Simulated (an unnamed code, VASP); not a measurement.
# Cross-check of SnH2 between VASP and the unnamed code

Aim: how closely do two programs agree when they are given the same cell, functional and k mesh? The cell is generated by rule, not measured, and may not be a known phase. The cell is taken from a series of runs on this material, whose earlier steps may have relaxed, scaled, displaced or heated it; both programs get it as it stands.

Program: the unnamed code. Level of theory: plane waves, with VASP 6.6.1 beside it; LDA. Results are calculated unless marked as measured.

The structure was built from a prototype and need not be the compound's stable phase.

### Step 1. Starting point

Symmetry: P-3m1, No. 164, trigonal system. Conventional cell: a = 3.561 Å, b = 3.561 Å, c = 3.130 Å, α = 90.00°, β = 90.00°, γ = 120.00°. Sn has 6 H at 2.17 Å nearest. Nearest to H lie 3 Sn at 2.17 Å. Farther neighbours are not listed.

### Step 2. The unnamed code: zone-centre phonons, LDA

Unnamed-code runs on norm-conserving files, of PseudoDojo where its log says so.

Second derivatives magnify differences that forces hide, and they need a tight electronic threshold.

The input, input.yaml:

```yaml
crystal:
  lattice:
    - [3.5614188688, 0.0, 0.0]
    - [-1.7807094347, 3.0842792138, 0.0]
    - [0.0, 0.0, 3.130040431]
  atoms:
    - { symbol: Sn, position: [0.0, 0.0, 0.0] }
    - { symbol: H, position: [0.3333333333, 0.6666666667, 0.2187948148] }
    - { symbol: H, position: [0.6666666667, 0.3333333333, 0.7812051852] }
kpoints:
  mp_grid: { grid: [12, 12, 12] }
hamiltonian:
  xc: lda
  pseudopotentials: { kind: nc, accuracy: standard }
scf:
  occupations: { method: gaussian, width: 0.27211 }
output:
  eigenvalues: true
phonons:
  method: dfpt
```

The run is started by

```
$ dft run input.yaml --threads 4 --pin off --max-ram 8192MiB --backend cpu --events-out ev --progress --plain --runs-dir out
```

Log:

```text
Engine: dft, x86_64-unknown-linux-gnu
Pseudopotentials: kind: nc
Pseudopotential: Sn, nc, valence charge 14, recommended cutoff 979.609905 eV (normal), Sn.nc.paw (PseudoDojo's, or run here from an input of PseudoDojo's; its table is named by hamiltonian.pseudopotentials.accuracy)
Pseudopotential: H, nc, valence charge 1, recommended cutoff 1006.821291 eV (normal), H.nc.paw (PseudoDojo's, or run here from an input of PseudoDojo's; its table is named by hamiltonian.pseudopotentials.accuracy)
Functional definition: SPW92
  exchange = slater_x
  correlation = pw_c
Crystal: 3 atoms, lattice volume = 34.382 Å³
Basis set: ecut = 1006.821291 eV, 2495 PW (Γ), exchange–correlation on 80×80×72 points (8 copies of the dense FFT grid, shifted against one another)
Bands: 12, of which v1, the nominal top of the filled ones, is band 8 counted from 1 (7 counted from 0)
Symmetry: 12 space group operations
k-points: 476 of 1728 (irreducible under 2 space group operations, time reversal used)
Non-local potential: Sn, projectors of the file, l = 0: 2, l = 1: 2, l = 2: 2
Non-local potential: H, projectors of the file, l = 0: 2, l = 1: 1
Initial density: superposition of atomic densities (chi_scale 0.1, normalization cell, long waves kept (reshape's long-wave potential 0.00 eV rms))
Initial wavefunctions: pseudopotential atomic-orbital guess
Functional: x = slater, c = lda
SCF iter   1: F=—  HF=-2168.604638 eV  |F-HF|=—  |Δ(HF+E_count)|=         —  Δρ=5.25e-2  dr2=1.00e0  ethr=3.10e-3  ⟨swp⟩=5.5  Hψ=32474  notcnv=0
preconditioner: auto → none  [metal: Δε(μ)=0.016 eV  Ē_g=20.045 eV  σ=0.272 eV  W_gap=0.03  n_scr=8 (ndim 8)  ℏωp=25.3 eV  f_vac=0.000  D(μ)=0.39/eV (n_scr^D=0)  sad-step TF]
SCF iter   2: F=—  HF=-2168.353557 eV  |F-HF|=—  |Δ(HF+E_count)|=   2.51e-1  Δρ=2.79e-2  dr2=3.12e-1  ethr=3.10e-3  ⟨swp⟩=1.0  Hψ=9533  notcnv=0
SCF iter   3: F=—  HF=-2168.244948 eV  |F-HF|=—  |Δ(HF+E_count)|=   1.09e-1  Δρ=2.92e-3  dr2=1.16e-3  ethr=1.95e-3  ⟨swp⟩=2.0  Hψ=8450  notcnv=0
SCF iter   4: F=—  HF=-2168.245694 eV  |F-HF|=—  |Δ(HF+E_count)|=   7.47e-4  Δρ=8.94e-4  dr2=1.63e-4  ethr=7.24e-6  ⟨swp⟩=2.4  Hψ=11062  notcnv=0
SCF iter   5: F=—  HF=-2168.245630 eV  |F-HF|=—  |Δ(HF+E_count)|=   6.47e-5  Δρ=1.28e-4  dr2=6.63e-6  ethr=1.02e-6  ⟨swp⟩=2.2  Hψ=8728  notcnv=0
SCF iter   6: F=—  HF=-2168.245628 eV  |F-HF|=—  |Δ(HF+E_count)|=   1.39e-6  Δρ=1.72e-5  dr2=3.09e-8  ethr=4.14e-8  ⟨swp⟩=2.2  Hψ=7500  notcnv=0
SCF iter   7: F=—  HF=-2168.245627 eV  |F-HF|=—  |Δ(HF+E_count)|=   1.54e-6  Δρ=3.35e-6  dr2=8.37e-10  ethr=1.93e-10  ⟨swp⟩=2.3  Hψ=9760  notcnv=0  defer=43
SCF iter   8: F=—  HF=-2168.245627 eV  |F-HF|=—  |Δ(HF+E_count)|=  1.63e-10  Δρ=4.44e-7  dr2=3.49e-11  ethr=5.23e-12  ⟨swp⟩=2.8  Hψ=10116  notcnv=0  defer=43
SCF iter   9: F=-2168.245627 eV  HF=-2168.245627 eV  |F-HF|=0.00e0  |Δ(HF+E_count)|=  1.23e-11  Δρ=3.37e-8  dr2=1.48e-13  ethr=1.00e-12  ⟨swp⟩=8.1  Hψ=32137  notcnv=0
SCF 1 converged in 9 iterations: F = -2168.245627 eV  dr2 = 1.48e-13
DFPT response loops at Γ: preconditioner auto → Kerker (q_TF=auto, 2.402 Å⁻¹) (partly filled bands, converged f_vac=0.000); β = 1.00, the filter's whole step (`scf.mixing.beta` (0.50) is not read by the response loops under this deck's `scf.mixing.preconditioner`; to damp them name `kerker` or `kerker_dos`, under which they read `scf.mixing.beta`, and type it under 1.00, their step now; both keys bind the ground state too); Broyden in place of MSR1
SCF converged after 9 iterations
Free energy (F): -2168.245627 eV
Harris-Foulkes:  -2168.245627 eV  (|F-HF|=0.00e0)
Internal energy: -2168.229153 eV  (E = F + TS)
E sigma→0 (E₀):  -2168.237390 eV
Entropy (-TS):   -0.016473 eV (-5.491 meV/atom)
Fermi energy:    8.737715 eV
--- Per-component energies (eV) ---
  E_band       = -103.398295
  E_kinetic    = 1303.971013
  E_local      = -1426.557870  (includes V_loc(G=0)·N_el)
  E_nonlocal   = -610.364928
  E_hartree    = 497.653944
  E_xc         = -609.021378
  E_vxc        = -365.754393  (∫ρ·V_xc dr)
  E_ewald      = -1323.909934
  E_smearing   = -0.016473  (= −TS)
  E_closure    = -0.000000  (closes the sum)
  Σ components = -2168.245627   (vs F -2168.245627, Δ=0.00e0)
--- Band table (eV; the first three rows and the last of 476) ---
  k-point 0: bands = [... 4 lower, -12.5388, -3.1135, 7.9732, 12.4163, 12.6673, 12.6673, 15.0758, 16.5524]
  k-point 1: bands = [... 4 lower, -12.5449, -3.0136, 7.7136, 12.4339, 12.7762, 12.7762, 13.9509, 17.1532]
  k-point 2: bands = [... 4 lower, -12.5616, -2.7160, 6.9146, 12.3455, 13.0924, 13.0924, 13.1573, 17.4197]
  k-point 475: bands = [... 4 lower, -12.4679, 2.3467, 4.8951, 6.1727, 7.3038, 10.9760, 11.7140, 18.3830]
--- Phonons (Γ-DFPT): 4 representative perturbations + reference, on 476 of 1728 k-points (Σ response iterations 12) ---
  k mesh reduced under 2 symmetry operations, with k and −k counted as one. Each operation leaves every solved perturbation unchanged. A smaller set is not used because it would not reduce the number of displacements times k-points to solve
  ASR residual: 2.393e-5 → 0.000e0 eV/Å²; symmetrization residual: 2.916e-6 eV/Å²
  ASR residual per site (eV/Å²): 2.39e-5 2.26e-6 2.26e-6
  Γ frequencies (cm⁻¹): -260.35 -260.35 0.00 0.00 0.00 464.06 802.79 893.73 893.73
  non-analytic LO–TO correction: not included (Born effective charges unavailable; polar crystals: no LO–TO splitting at Γ)
```

Run time: 34 s. Hardware: 4 threads of Intel Xeon Platinum 8488C (Sapphire Rapids), shared host; peak memory 1.8 GiB.

### Step 3. VASP: zone-centre phonons, LDA

The same cell, functional (in two slightly different forms), mesh and smearing now go to VASP, with its own data sets.

Lines of VASP's logs that name or quote its potential files are left out.

The input, INCAR:

```
SYSTEM = SnH2
PREC = Accurate
ENCUT = 500
EDIFF = 1E-08
NELM = 120
ISMEAR = 0
SIGMA = 0.27211
LREAL = .FALSE.
ALGO = Normal
GGA = PW92
NBANDS = 14
LORBIT = 11
LWAVE = .FALSE.
LCHARG = .FALSE.
ISIF = 2
IBRION = 8
LASPH = .TRUE.
GGA_COMPAT = .FALSE.
KPAR = 2
```

The input, POSCAR:

```
SnH2
1.0
    3.5614188688      0.0000000000      0.0000000000
   -1.7807094347      3.0842792138      0.0000000000
    0.0000000000      0.0000000000      3.1300404310
Sn H
1 2
Direct
    0.0000000000      0.0000000000      0.0000000000
    0.3333333333      0.6666666667      0.2187948148
    0.6666666667      0.3333333333      0.7812051852
```

The input, KPOINTS:

```
Automatic mesh
0
Gamma
12 12 12
0 0 0
```

Potentials, in the order of the species: Sn_d and H (LDA family, release 64).

The run is started by

```
$ mpirun -np 2 vasp_std
```

Log:

```text
[banner, memory and clock lines left out]
running    2 mpi-ranks, on    1 nodes
 distrk:  each k-point on    1 cores,    2 groups
 distr:  one band on    1 cores,    1 groups

 POSCAR found type information on POSCAR SnH
 POSCAR found :  2 types and       3 ions
|                                                                             |
|               ----> ADVICE to this user running VASP <----                  |
|                                                                             |
|     You enforced a specific xc type in the INCAR file but a different       |
|     [... a line on the potential file left out ...]
|     I HOPE YOU KNOW WHAT YOU ARE DOING!                                     |
|                                                                             |

 LDA part: xc-table for (Slater(with rela. corr.)+PW92), standard interpolation
 POSCAR, INCAR and KPOINTS ok, starting setup
 FFT: planning ... GRIDC
 FFT: planning ... GRID_SOFT
 FFT: planning ... GRID
 WAVECAR not read
 entering main loop
       N       E                     dE             d eps       ncg     rms          rms(c)
DAV:   1     0.875409457271E+02    0.87541E+02   -0.77857E+03  5554   0.156E+03
DAV:   2    -0.370288860951E+01   -0.91244E+02   -0.87171E+02  5824   0.347E+02
DAV:   3    -0.104614675105E+02   -0.67586E+01   -0.67142E+01  6676   0.792E+01
DAV:   4    -0.106102913479E+02   -0.14882E+00   -0.14879E+00  6506   0.126E+01
DAV:   5    -0.106157392768E+02   -0.54479E-02   -0.54479E-02  7432   0.234E+00    0.366E+00
DAV:   6    -0.103025334074E+02    0.31321E+00   -0.16922E-01  7654   0.545E+00    0.179E+00
DAV:   7    -0.102332853238E+02    0.69248E-01   -0.14054E-01  7614   0.314E+00    0.319E-01
DAV:   8    -0.102331100472E+02    0.17528E-03   -0.22317E-02  6696   0.183E+00    0.115E-01
DAV:   9    -0.102329996978E+02    0.11035E-03   -0.61508E-04  8094   0.348E-01    0.535E-02
DAV:  10    -0.102330109820E+02   -0.11284E-04   -0.78726E-05  6822   0.910E-02    0.188E-02
DAV:  11    -0.102330128690E+02   -0.18870E-05   -0.42420E-06  6792   0.188E-02    0.616E-03
DAV:  12    -0.102330122060E+02    0.66299E-06   -0.10014E-06  6754   0.823E-03    0.469E-04
DAV:  13    -0.102330122163E+02   -0.10302E-07   -0.14791E-07  6316   0.263E-03    0.136E-04
DAV:  14    -0.102330122163E+02    0.57071E-10   -0.27609E-09  3980   0.508E-04
   1 F= -.10233012E+02 E0= -.10224810E+02  d E =-.164045E-01
 Linear response reoptimize wavefunctions to high precision
DAV:   1    -0.102330122163E+02   -0.23419E-10   -0.67794E-10  4558   0.272E-04
 Linear response DOF=           4
 Linear response progress:
  Degree of freedom:   1/  4
       N       E                     dE             d eps       ncg     rms          rms(c)
RMM:   1    -0.212379376547E+00   -0.21238E+00    0.48215E-01 16105   0.109E+01
RMM:   2    -0.218199826309E+00   -0.58204E-02   -0.14068E-02 24121   0.113E+00    0.488E-02
RMM:   3    -0.218250363222E+00   -0.50537E-04   -0.11559E-03 24860   0.278E-01    0.248E-02
RMM:   4    -0.218087695613E+00    0.16267E-03   -0.59868E-05 25670   0.726E-02    0.712E-03
RMM:   5    -0.218074344274E+00    0.13351E-04   -0.51635E-06 25573   0.200E-02    0.325E-03
RMM:   6    -0.218080473096E+00   -0.61288E-05   -0.90147E-07 25894   0.651E-03    0.112E-03
RMM:   7    -0.218083921587E+00   -0.34485E-05    0.15930E-07 26946   0.237E-03    0.363E-04
RMM:   8    -0.218081443970E+00    0.24776E-05    0.22703E-07 26148   0.953E-04    0.373E-05
RMM:   9    -0.218081587568E+00   -0.14360E-06    0.52353E-07 28256   0.369E-04    0.250E-05
RMM:  10    -0.218081515108E+00    0.72460E-07    0.51747E-07 27720   0.167E-04    0.166E-05
RMM:  11    -0.218081342979E+00    0.17213E-06    0.31599E-07 27107   0.848E-05    0.465E-06
RMM:  12    -0.218081365453E+00   -0.22474E-07    0.15525E-07 28118   0.464E-05    0.255E-06
RMM:  13    -0.218081337603E+00    0.27850E-07    0.10012E-07 25731   0.287E-05    0.874E-07
RMM:  14    -0.218081316918E+00    0.20685E-07    0.40137E-08 25617   0.197E-05    0.499E-07
RMM:  15    -0.218081322859E+00   -0.59412E-08    0.25772E-08 17959   0.146E-05    0.282E-07
 first order change of Fermi-energy   0.43728E-04
 force on displaced ion       1 direction 1 :   0.560   0.000   0.000
 Linear response progress:
  Degree of freedom:   2/  4
       N       E                     dE             d eps       ncg     rms          rms(c)
RMM:   1    -0.207938811695E+00   -0.20794E+00    0.54209E-01  6510   0.116E+01
RMM:   2    -0.213309121331E+00   -0.53703E-02   -0.14870E-02  9676   0.112E+00    0.425E-02
RMM:   3    -0.213282049939E+00    0.27071E-04   -0.11541E-03 10022   0.280E-01    0.191E-02
RMM:   4    -0.213075771050E+00    0.20628E-03   -0.57386E-05 10360   0.689E-02    0.827E-03
RMM:   5    -0.213023098465E+00    0.52673E-04   -0.50294E-06 10282   0.192E-02    0.399E-03
RMM:   6    -0.213014836804E+00    0.82617E-05   -0.47620E-07 10457   0.585E-03    0.117E-03
RMM:   7    -0.213017639106E+00   -0.28023E-05   -0.20184E-08 10639   0.190E-03    0.645E-04
RMM:   8    -0.213019476775E+00   -0.18377E-05    0.10642E-07 10499   0.669E-04    0.636E-05
RMM:   9    -0.213019415313E+00    0.61463E-07   -0.75524E-08 10982   0.272E-04    0.144E-05
RMM:  10    -0.213019167564E+00    0.24775E-06   -0.65248E-09 10943   0.126E-04    0.130E-05
RMM:  11    -0.213019240213E+00   -0.72649E-07   -0.30745E-08 11529   0.641E-05    0.254E-06
RMM:  12    -0.213019234765E+00    0.54475E-08   -0.15979E-08 10921   0.378E-05    0.191E-06
 first order change of Fermi-energy  -0.11253E-03
 force on displaced ion       1 direction 3 :   0.000  -0.000  -1.493
 Linear response progress:
  Degree of freedom:   3/  4
       N       E                     dE             d eps       ncg     rms          rms(c)
RMM:   1    -0.157526882033E-01   -0.15753E-01   -0.42780E-03 44900   0.712E-01
RMM:   2    -0.148281201069E-01    0.92457E-03   -0.72802E-04 40450   0.186E-01    0.763E-02
RMM:   3    -0.150902101235E-01   -0.26209E-03   -0.56625E-05 45712   0.579E-02    0.430E-02
RMM:   4    -0.156176928429E-01   -0.52748E-03   -0.50339E-05 43876   0.469E-02    0.421E-03
RMM:   5    -0.156625100854E-01   -0.44817E-04   -0.15822E-06 46847   0.995E-03    0.110E-03
RMM:   6    -0.156604208011E-01    0.20893E-05   -0.46761E-07 47140   0.203E-03    0.698E-04
RMM:   7    -0.156612635291E-01   -0.84273E-06   -0.53652E-07 47255   0.574E-04    0.621E-05
RMM:   8    -0.156612384138E-01    0.25115E-07   -0.17810E-07 49515   0.150E-04    0.427E-05
RMM:   9    -0.156612199877E-01    0.18426E-07    0.31678E-08 49377   0.440E-05    0.440E-06
RMM:  10    -0.156612225036E-01   -0.25159E-08    0.59496E-09 50408   0.143E-05    0.150E-06
 first order change of Fermi-energy  -0.10414E-05
 force on displaced ion       2 direction 1 :  -1.354   0.000  -0.000
 Linear response progress:
  Degree of freedom:   4/  4
       N       E                     dE             d eps       ncg     rms          rms(c)
RMM:   1    -0.146299708627E-01   -0.14630E-01   -0.71053E-03  9444   0.571E-01
RMM:   2    -0.142606231973E-01    0.36935E-03   -0.26366E-04  9024   0.108E-01    0.613E-02
RMM:   3    -0.145249550061E-01   -0.26433E-03   -0.23556E-05 10021   0.323E-02    0.356E-02
RMM:   4    -0.150146647471E-01   -0.48971E-03   -0.27603E-05  9724   0.280E-02    0.255E-03
RMM:   5    -0.150402869862E-01   -0.25622E-04   -0.54742E-07  9836   0.634E-03    0.579E-04
RMM:   6    -0.150387783369E-01    0.15086E-05   -0.28023E-08 10437   0.163E-03    0.333E-04
RMM:   7    -0.150392083526E-01   -0.43002E-06    0.16570E-09  9665   0.455E-04    0.691E-05
RMM:   8    -0.150392420949E-01   -0.33742E-07   -0.61719E-10 10654   0.144E-04    0.282E-05
RMM:   9    -0.150392584557E-01   -0.16361E-07    0.54597E-09 10654   0.415E-05    0.379E-06
RMM:  10    -0.150392473936E-01    0.11062E-07    0.39874E-09 11056   0.132E-05    0.168E-06
RMM:  11    -0.150392477345E-01   -0.34093E-09    0.65805E-10 10242   0.478E-06    0.647E-07
 first order change of Fermi-energy   0.80825E-01
 force on displaced ion       2 direction 3 :  -0.000  -0.000  -1.581
 Linear response finished
```

(Part 1 of 2 ends here.)

[Lines on the potential files, build, host, timing and source positions are cut from VASP's logs without a mark.]

[Logs are printed without paths, hosts, clocks, repeated set-up lines and the standing remarks that a program may print on its own settings, such as how far it seeks lower states.]

[Hosts, paths, dates, database ids (printed as entryN), source tags and the programs' standing remarks are cut or masked in the printed files.]

[VASP runs that did not converge can be left out without a line of their own.]
